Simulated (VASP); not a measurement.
# PtBr2 (C2/m) in VASP: further runs

The runs below take PtBr2 through single point, with PBEsol+U.

Program: VASP 6.6.1. These are calculated values, not measurements. Logs are shortened: lines on timing, memory, paths and dates and some standing lists are left out, and cuts for length are marked.

**1. The structure**

Symmetry: C2/m, No. 12, monoclinic system. The conventional cell has a = 6.951 Å, b = 4.261 Å, c = 4.901 Å, α = 90.00°, β = 90.04°, γ = 90.00°. Pt (site symmetry 2/m) is surrounded by 6 Br at 2.59 to 2.87 Å. Br (site symmetry m) has 3 Pt at 2.59 to 2.87 Å as nearest neighbours.

The cell comes from a database or a generator and needn't be the stable form of this composition.

**2. Single point, PBEsol+U, collinear spin, ferromagnetic start**

Contents of INCAR:

```
PREC = Accurate
ENCUT = 520
EDIFF = 1E-6
ISMEAR = 0
SIGMA = 0.05
LREAL = False
LASPH = True
NELM = 60
ALGO = Normal
ISIF = 2
LWAVE = False
LCHARG = True
ISPIN = 2
MAGMOM = 0.5 0 0
LORBIT = 11
LMAXMIX = 4
LDAU = True
LDAUTYPE = 2
LDAUL = 2 -1
LDAUU = 4 0
LDAUJ = 0 0
LDAUPRINT = 1
GGA = PS
LELF = True
LVHAR = True
```

Contents of KPOINTS:

```
Automatic mesh
0
Gamma
  5 5 4
```

Contents of POSCAR:

```
PtBr2
1.0
    3.4753837400     -2.1304793700      0.0000000000
    3.4753837400      2.1304793700      0.0000000000
   -0.0034215600      0.0000000000      4.9010198600
Pt Br
1 2
Direct
    0.0000000000      0.0000000000      0.0000000000
    0.6879000000      0.6879000000      0.2889000000
    0.3121000000      0.3121000000      0.7111000000
```

Potentials or basis: VASP PAW PBE potentials, release 64 (Pt, Br).

Command:

```sh
$ cat potpaw_PBE.64/Pt/POTCAR potpaw_PBE.64/Br/POTCAR > POTCAR
$ mpirun -np 1 vasp_std > vasp.out
```

OUTCAR:

```text
PREC = Accurate
   ENCUT = 520
   EDIFF = 1E-6
   ISMEAR = 0
   LREAL = False
   LASPH = True
   NELM = 60
   ISIF = 2
   ISPIN = 2
   LORBIT = 11
   GGA = PS

 ion  position               nearest neighbor table
   1  0.000  0.000  0.000-   2 2.59   3 2.59   2 2.87   2 2.87   3 2.87   3 2.87
   2  0.688  0.688  0.289-   1 2.59   1 2.87   1 2.87
   3  0.312  0.312  0.711-   1 2.59   1 2.87   1 2.87

  LATTYP: Found a base centered monoclinic cell.
 ALAT       =     6.9507674800
 B/A-ratio  =     0.6130198935
 C/A-ratio  =     0.7051050216
 COS(beta)  =    -0.0006981321

  Lattice vectors:

 A1 = (   3.4753837400,  -2.1304793700,   0.0000000000)
 A2 = (   3.4753837400,   2.1304793700,   0.0000000000)
 A3 = (  -0.0034215600,   0.0000000000,   4.9010198600)

Analysis of symmetry for initial positions (statically):
=====================================================================
 Subroutine PRICEL returns:
 Original cell was already a primitive cell.

 Routine SETGRP: Setting up the symmetry group for a
 base centered monoclinic supercell.

 Subroutine GETGRP returns: Found  4 space group operations
 (whereof  4 operations were pure point group operations)
 out of a pool of  4 trial point group operations.

The static configuration has the point symmetry C_2h.

Analysis of symmetry for dynamics (positions and initial velocities):
=====================================================================
 Subroutine PRICEL returns:
 Original cell was already a primitive cell.

 Routine SETGRP: Setting up the symmetry group for a
 base centered monoclinic supercell.

 Subroutine GETGRP returns: Found  4 space group operations
 (whereof  4 operations were pure point group operations)
 out of a pool of  4 trial point group operations.

The dynamic configuration has the point symmetry C_2h.

Analysis of structural, dynamic, and magnetic symmetry:
=====================================================================
 Subroutine PRICEL returns:
 Original cell was already a primitive cell.

 Routine SETGRP: Setting up the symmetry group for a
 base centered monoclinic supercell.

 Subroutine GETGRP returns: Found  4 space group operations
 (whereof  4 operations were pure point group operations)
 out of a pool of  4 trial point group operations.

The overall configuration has the point symmetry C_2h.

 Subroutine INISYM returns: Found  4 space group operations
 (whereof  4 operations are pure point group operations),
 and found     1 'primitive' translations

----------------------------------------------------------------------------------------

                                     Primitive cell

  volume of cell :      72.5766

  direct lattice vectors                    reciprocal lattice vectors
     3.475383740 -2.130479370  0.000000000     0.143869005 -0.234688966  0.000100440
     3.475383740  2.130479370  0.000000000     0.143869005  0.234688966  0.000100440
    -0.003421560  0.000000000  4.901019860     0.000000000  0.000000000  0.204039165

  length of vectors
     4.076424228  4.076424228  4.901021054     0.275276609  0.275276609  0.204039165

  position of ions in fractional coordinates (direct lattice)
     0.000000000  0.000000000  0.000000000
     0.687900000  0.687900000  0.288900000
     0.312100000  0.312100000  0.711100000

  ion indices of the primitive-cell ions
   primitive index   ion index
                 1           1
                 2           2
                 3           3

----------------------------------------------------------------------------------------

[... 85 lines left out ...]
   EFERMI_NEDOS =   21; number of points for ismear=-14 and -15
   IALGO  =     38    algorithm
   IMIX   =      4    mixing-type and parameters
     AMIX     =   0.40;   BMIX     =  1.00
     AMIX_MAG =   1.60;   BMIX_MAG =  1.00
  volume/ion in A,a.u.               =      24.19       163.26
  Fermi-wavevector in a.u.,A,eV,Ry     =   1.132087  2.139334 17.437506  1.281621
  Thomas-Fermi vector in A             =   2.268787
   LORBIT       =     11    0 simple, 1 ext, 2 COOP (PROOUT), +10 PAW based schemes
 LDA+U is selected, type is set to LDAUTYPE =  2
   angular momentum for each species LDAUL =     2   -1
   U (eV)           for each species LDAUU =   4.0  0.0
   J (eV)           for each species LDAUJ =   0.0  0.0
   GGA     = PS    functional components
   LHFCALC =     F    Hartree Fock is set to
   AEXX    =    0.0000 exact exchange contribution
   IVDW    =     0    specifies the selected vdW correction
   LEPSILON=     F    determine dielectric tensor
   LRPA    =     F    only Hartree local field effects (RPA)
 spin polarized calculation
 Gauss-broadening in eV      SIGMA  =   0.05
  energy-cutoff  :      520.00
  volume of cell :       72.58
 maximum number of plane-waves:      1969
 NGX is ok and might be reduce to    30
   NGX = 15   NGY = 15   NGZ = 19

 number of electron      23.9999996 magnetization       0.3570165

 Free energy of the ion-electron system (eV)
  ---------------------------------------------------
  ext. energy  EPLUGINS =         0.00000000
  ---------------------------------------------------
  free energy    TOTEN  =        -7.27846249 eV

  energy without entropy =       -7.27476793  energy(sigma->0) =       -7.27661521

atom =   1  type =  1  l = 2

 onsite density matrix

spin component  1

  0.8922 -0.0441  0.0000  0.0000  0.0000
 -0.0441  0.8703  0.0000  0.0000  0.0000
  0.0000  0.0000  0.9257  0.0015 -0.0000
  0.0000  0.0000  0.0015  0.8571  0.0532
  0.0000  0.0000 -0.0000  0.0532  0.8823

spin component  2

  0.9088 -0.0225  0.0000  0.0000  0.0000
 -0.0225  0.8980  0.0000  0.0000  0.0000
  0.0000  0.0000  0.9230  0.0271 -0.0210
  0.0000  0.0000  0.0271  0.5533  0.2741
  0.0000  0.0000 -0.0210  0.2741  0.7191

 occupancies and eigenvectors

  o =  0.3478  v =  0.0000  0.0000  0.0000  0.0000  0.0000  0.0000  0.0000  0.0595 -0.8015  0.5950      0.0000  0.0000  0.0000  0.0000  0.0000  0.0000  0.0000  0.0000  0.0000  0.0000
  o =  0.8150  v =  0.0000  0.0000 -0.0112  0.7843 -0.6203  0.0000  0.0000  0.0000  0.0000  0.0000      0.0000  0.0000  0.0000  0.0000  0.0000  0.0000  0.0000  0.0000  0.0000  0.0000
  o =  0.8358  v = -0.6157 -0.7880  0.0000  0.0000  0.0000  0.0000  0.0000  0.0000  0.0000  0.0000      0.0000  0.0000  0.0000  0.0000  0.0000  0.0000  0.0000  0.0000  0.0000  0.0000
  o =  0.8803  v =  0.0000  0.0000  0.0000  0.0000  0.0000 -0.6192 -0.7852  0.0000  0.0000  0.0000      0.0000  0.0000  0.0000  0.0000  0.0000  0.0000  0.0000  0.0000  0.0000  0.0000
  o =  0.9224  v =  0.0000  0.0000  0.0000  0.0000  0.0000  0.0000  0.0000  0.2544  0.5886  0.7674      0.0000  0.0000  0.0000  0.0000  0.0000  0.0000  0.0000  0.0000  0.0000  0.0000
  o =  0.9239  v =  0.0000  0.0000 -0.4698  0.5435  0.6957  0.0000  0.0000  0.0000  0.0000  0.0000      0.0000  0.0000  0.0000  0.0000  0.0000  0.0000  0.0000  0.0000  0.0000  0.0000
  o =  0.9252  v =  0.0000  0.0000  0.0000  0.0000  0.0000  0.0000  0.0000  0.9653 -0.1057 -0.2389      0.0000  0.0000  0.0000  0.0000  0.0000  0.0000  0.0000  0.0000  0.0000  0.0000
  o =  0.9262  v =  0.0000  0.0000 -0.8827 -0.2992 -0.3624  0.0000  0.0000  0.0000  0.0000  0.0000      0.0000  0.0000  0.0000  0.0000  0.0000  0.0000  0.0000  0.0000  0.0000  0.0000
  o =  0.9266  v =  0.0000  0.0000  0.0000  0.0000  0.0000 -0.7852  0.6192  0.0000  0.0000  0.0000      0.0000  0.0000  0.0000  0.0000  0.0000  0.0000  0.0000  0.0000  0.0000  0.0000
  o =  0.9266  v = -0.7880  0.6157  0.0000  0.0000  0.0000  0.0000  0.0000  0.0000  0.0000  0.0000      0.0000  0.0000  0.0000  0.0000  0.0000  0.0000  0.0000  0.0000  0.0000  0.0000

 number of electron      23.9999996 magnetization       0.4075243

 Free energy of the ion-electron system (eV)
  ---------------------------------------------------
  ext. energy  EPLUGINS =         0.00000000
  ---------------------------------------------------
  free energy    TOTEN  =        -7.49140549 eV

  energy without entropy =       -7.48668851  energy(sigma->0) =       -7.48904700

 E-fermi :   3.6203     XC(G=0): -10.0098

 val. band max:        3.6071179892   @ k =   0.2000   0.0000   0.5000
 cond. band min:       3.6301647018   @ k =   0.4000   0.4000   0.2500
 fundamental gap:      0.0230467126
 Fermi energy:         3.6202662476

 spin component 1

 k-point     1 :       0.0000    0.0000    0.0000
  band No.  band energies     occupation
      1     -12.5041      1.00000
      2     -10.9114      1.00000
      3      -2.3312      1.00000
      4      -1.5959      1.00000
      5      -1.3596      1.00000
      6       0.6333      1.00000
[... 895 lines left out ...]
      5      -0.9565      1.00000
      6      -0.2642      1.00000
[... 8 lines left out ...]
     15       9.1601      0.00000
     16      10.9695      0.00000

 [... further k-points ...]

------------------------ aborting loop because EDIFF is reached ----------------------------------------

  FORCE on cell =-STRESS in cart. coord.  units (eV):
  Direction    XX          YY          ZZ          XY          YZ          ZX
  --------------------------------------------------------------------------------------
  -------------------------------------------------------------------------------------
  Total       -4.4695411     -2.6845913     -1.6052460      0.0000000      0.0000000      0.9123446
  in kB      -98.6681452    -59.2641694    -35.4368919      0.0000000      0.0000000     20.1406254
  external PRESSURE =     -64.4564022 kB  Pullay stress =       0.0000000 kB

 VOLUME and BASIS-vectors are now :
 -----------------------------------------------------------------------------
  energy-cutoff  :      520.00
  volume of cell :       72.58
      direct lattice vectors                 reciprocal lattice vectors
     3.475383740 -2.130479370  0.000000000     0.143869005 -0.234688966  0.000100440
     3.475383740  2.130479370  0.000000000     0.143869005  0.234688966  0.000100440
    -0.003421560  0.000000000  4.901019860     0.000000000  0.000000000  0.204039165

 POSITION                                       TOTAL-FORCE (eV/Angst)
 -----------------------------------------------------------------------------------
      0.00000      0.00000      0.00000        -0.000000      0.000000      0.000000
      4.78044      0.00000      1.41590        -0.076141      0.000000     -1.283756
      2.16690      0.00000      3.48512         0.076141      0.000000      1.283756
 -----------------------------------------------------------------------------------
    total drift:                                0.000000      0.000000      0.000000

  FREE ENERGIE OF THE ION-ELECTRON SYSTEM (eV)
  ---------------------------------------------------
  free  energy   TOTEN  =        -7.4914054916 eV

  energy  without entropy=       -7.4866885067  energy(sigma->0) =       -7.48904700

 total charge

# of ion       s       p       d       tot
------------------------------------------
    1        0.436   0.291   8.378   9.105
    2        1.626   3.065   0.038   4.729
    3        1.626   3.065   0.038   4.729
--------------------------------------------------
tot          3.688   6.421   8.454  18.564

 magnetization (x)

# of ion       s       p       d       tot
------------------------------------------
    1        0.012   0.003   0.424   0.440
    2        0.003  -0.025   0.003  -0.019
    3        0.003  -0.025   0.003  -0.019
--------------------------------------------------
tot          0.019  -0.047   0.429   0.401
```

Wall time 60 s (1 thread of AMD EPYC 9R45 (Zen 5), shared host); peak memory 0.21 GiB.

What came out:

```yaml
Free_energy: -7.4914 eV
Pressure: -6.4 GPa
Largest_force: 1.286 eV/Å
Band_gap_on_the_k_mesh: none (metal or under the smearing width)
Net_moment: 0.41 μB per cell
Site_moments: Pt +0.44; Br -0.02 μB
Valence_electrons_inside_the_program's_atomic_spheres: Pt 9.11; Br 4.73
```

Forces on the atoms (eV/Å):
```
Pt   0.000  0.000  0.000
Br  -0.076  0.000 -1.284
Br   0.076  0.000  1.284
```

Eigenvalues of the final occupation matrices:
```
    site  spin  trace               eigenvalues
site 1 d     1   4.43  0.82 0.84 0.92 0.93 0.93
site 1 d     2   4.00  0.35 0.88 0.92 0.93 0.93
```

Caveat: the PAW data sets were made with another functional, which shifts forces and pressure a little. The state reached can hang on the start; a lower one may exist.

**3. Single point, PBEsol+U, collinear spin, ferromagnetic start**

Contents of INCAR:

```
SYSTEM = PtBr2
PREC = Accurate
ENCUT = 520
EDIFF = 1E-7
ISMEAR = 0
SIGMA = 0.05
LREAL = .FALSE.
LASPH = .TRUE.
NELM = 100
ALGO = Normal
ISIF = 2
LWAVE = .FALSE.
LCHARG = .FALSE.
ISPIN = 2
MAGMOM = 0.5 0 0
LORBIT = 11
LMAXMIX = 4
LDAU = .TRUE.
LDAUTYPE = 2
LDAUL = 2 -1
LDAUU = 4 0
LDAUJ = 0 0
LDAUPRINT = 1
GGA = PS
NBANDS = 23
```

Contents of KPOINTS:

```
regular mesh
0
G
  5 5 4
  0 0 0
```

POSCAR is that of step 2.

Potentials or basis: VASP PAW PBE potentials, release 64 (Pt, Br).

Command:

```sh
$ cat potpaw_PBE.64/Pt/POTCAR potpaw_PBE.64/Br/POTCAR > POTCAR
$ mpirun -np 1 vasp_std > vasp.out
```

OUTCAR:

```text
SYSTEM = PtBr2
   PREC = Accurate
   ENCUT = 520
   EDIFF = 1E-7
   ISMEAR = 0
   LREAL = .FALSE.
   LASPH = .TRUE.
   NELM = 100
   ISIF = 2
   ISPIN = 2
   LORBIT = 11
   GGA = PS

 ion  position               nearest neighbor table
   1  0.000  0.000  0.000-   2 2.59   3 2.59   2 2.87   2 2.87   3 2.87   3 2.87
   2  0.688  0.688  0.289-   1 2.59   1 2.87   1 2.87
   3  0.312  0.312  0.711-   1 2.59   1 2.87   1 2.87

  LATTYP: Found a base centered monoclinic cell.
 ALAT       =     6.9507674800
 B/A-ratio  =     0.6130198935
[... 1523 lines left out ...]
 -----------------------------------------------------------------------------
  energy-cutoff  :      520.00
  volume of cell :       72.58
      direct lattice vectors                 reciprocal lattice vectors
     3.475383740 -2.130479370  0.000000000     0.143869005 -0.234688966  0.000100440
     3.475383740  2.130479370  0.000000000     0.143869005  0.234688966  0.000100440
    -0.003421560  0.000000000  4.901019860     0.000000000  0.000000000  0.204039165

 POSITION                                       TOTAL-FORCE (eV/Angst)
 -----------------------------------------------------------------------------------
      0.00000      0.00000      0.00000        -0.000000      0.000000      0.000000
      4.78044      0.00000      1.41590        -0.075918      0.000000     -1.283994
      2.16690      0.00000      3.48512         0.075918      0.000000      1.283994
 -----------------------------------------------------------------------------------
    total drift:                                0.000000      0.000000      0.000000

  FREE ENERGIE OF THE ION-ELECTRON SYSTEM (eV)
  ---------------------------------------------------
  free  energy   TOTEN  =        -7.4914055891 eV

  energy  without entropy=       -7.4866914561  energy(sigma->0) =       -7.48904852

 total charge

# of ion       s       p       d       tot
------------------------------------------
    1        0.436   0.291   8.378   9.105
    2        1.626   3.065   0.038   4.729
    3        1.626   3.065   0.038   4.729
--------------------------------------------------
tot          3.688   6.421   8.454  18.564

 magnetization (x)

# of ion       s       p       d       tot
------------------------------------------
    1        0.012   0.003   0.424   0.439
    2        0.003  -0.025   0.003  -0.019
    3        0.003  -0.025   0.003  -0.019
--------------------------------------------------
tot          0.019  -0.047   0.429   0.401
```

stdout:

```text
POSCAR found type information on POSCAR PtBr
 POSCAR found :  2 types and       3 ions
 scaLAPACK will be used
 -----------------------------------------------------------------------------
|                                                                             |
|                                                                             |
|     You enforced a specific xc type in the INCAR file but a different       |
|     I HOPE YOU KNOW WHAT YOU ARE DOING!                                     |
|                                                                             |
 -----------------------------------------------------------------------------

 LDA part: xc-table for (Slater+PW92), standard interpolation
 POSCAR, INCAR and KPOINTS ok, starting setup
 FFT: planning ... GRIDC
 FFT: planning ... GRID_SOFT
 FFT: planning ... GRID
 WAVECAR not read
 entering main loop
```

It took 93 s on 1 thread of AMD EPYC 9R45 (Zen 5), shared host; peak memory 0.22 GiB.

Results:

- Free energy: -7.4914 eV
- Pressure: -6.4 GPa
- Largest force: 1.286 eV/Å
- Band gap on the k mesh: none (metal or under the smearing width)
- Net moment: 0.41 μB per cell
- Site moments: Pt +0.44; Br -0.02 μB
- Valence electrons inside the program's atomic spheres: Pt 9.11; Br 4.73

Forces in eV/Å, atoms in the order of the input:
```
Pt   0.000  0.000  0.000
Br  -0.076  0.000 -1.284
Br   0.076  0.000  1.284
```

Stress tensor (GPa, compression positive):
```
-9.87  0.00  2.02
 0.00 -5.92  0.00
 2.02  0.00 -3.54
```

Eigenvalues of the final occupation matrices:
| site | spin | trace | eigenvalues |
| --- | --- | --- | --- |
| site 1 d | 1 | 4.43 | 0.81 0.84 0.92 0.93 0.93 |
| site 1 d | 2 | 4.00 | 0.35 0.88 0.92 0.93 0.93 |

Caveat: the PAW data sets were made with another functional, which shifts forces and pressure a little.

(Part 1 of 2 ends here.)
